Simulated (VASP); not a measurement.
All values below come from PBE GGA, VASP's PBE PAW potentials (set 64) (plane waves; VASP).

VASP input:

**POSCAR**
```
MgO
1.0
  0.0000000000   2.1091944867   2.1091944867
  2.1091944867   0.0000000000   2.1091944867
  2.1091944867   2.1091944867   0.0000000000
Mg O
1 1
Direct
  0.0000000000   0.0000000000   0.0000000000
  0.5000000000   0.5000000000   0.5000000000
```

**KPOINTS**
```
K-points
0
gamma
 11 11 11
```

### INCAR
```
SYSTEM = MgO
PREC = Accurate
ENCUT = 520
EDIFF = 1E-8
NELM = 100
ALGO = Normal
LREAL = .FALSE.
LASPH = .TRUE.
ISMEAR = 0
SIGMA = 0.01
GGA = PE
LWAVE = .FALSE.
LCHARG = .FALSE.
LEPSILON = .TRUE.
```

POTCAR, in this order: Mg O (PBE.64 set). Program: vasp_std.

The resulting files:

File OUTCAR:
```


 HEAD OF MICROSCOPIC STATIC DIELECTRIC TENSOR (INDEPENDENT PARTICLE, excluding Hartree and local field effects)
 ------------------------------------------------------
           3.200552    -0.000000    -0.000000
          -0.000000     3.200552    -0.000000
          -0.000000    -0.000000     3.200552
 ------------------------------------------------------

 MACROSCOPIC STATIC DIELECTRIC TENSOR (including local field effects in DFT)
 ------------------------------------------------------
           3.137489    -0.000000    -0.000000
          -0.000000     3.137489     0.000000
           0.000000     0.000000     3.137489
 ------------------------------------------------------

 PIEZOELECTRIC TENSOR (including local field effects)  for field in x, y, z        (e  Angst)
          XX          YY          ZZ          XY          YZ          ZX
  --------------------------------------------------------------------------------
  x     0.00000     0.00000     0.00000     0.00000     0.00000     0.00000
  y     0.00000     0.00000     0.00000     0.00000     0.00000     0.00000
  z     0.00000     0.00000     0.00000     0.00000     0.00000     0.00000

 PIEZOELECTRIC TENSOR (including local field effects)  for field in x, y, z        (C/m^2)
          XX          YY          ZZ          XY          YZ          ZX
  --------------------------------------------------------------------------------
  x     0.00000     0.00000     0.00000     0.00000     0.00000     0.00000
  y     0.00000     0.00000     0.00000     0.00000     0.00000     0.00000
  z     0.00000     0.00000     0.00000     0.00000     0.00000     0.00000

 BORN EFFECTIVE CHARGES (including local field effects) (in |e|, cummulative output)
 ---------------------------------------------------------------------------------
 ion    1
    1     1.97099     0.00000    -0.00000
    2     0.00000     1.97099     0.00000
    3     0.00000     0.00000     1.97099
 ion    2
    1    -1.97099     0.00000     0.00000
    2     0.00000    -1.97099     0.00000
    3     0.00000    -0.00000    -1.97099
```
(Selected blocks of OUTCAR.)

The compound is MgO in the rock salt structure. This cell is one point of a volume scan, at 0.98 of the reference volume.
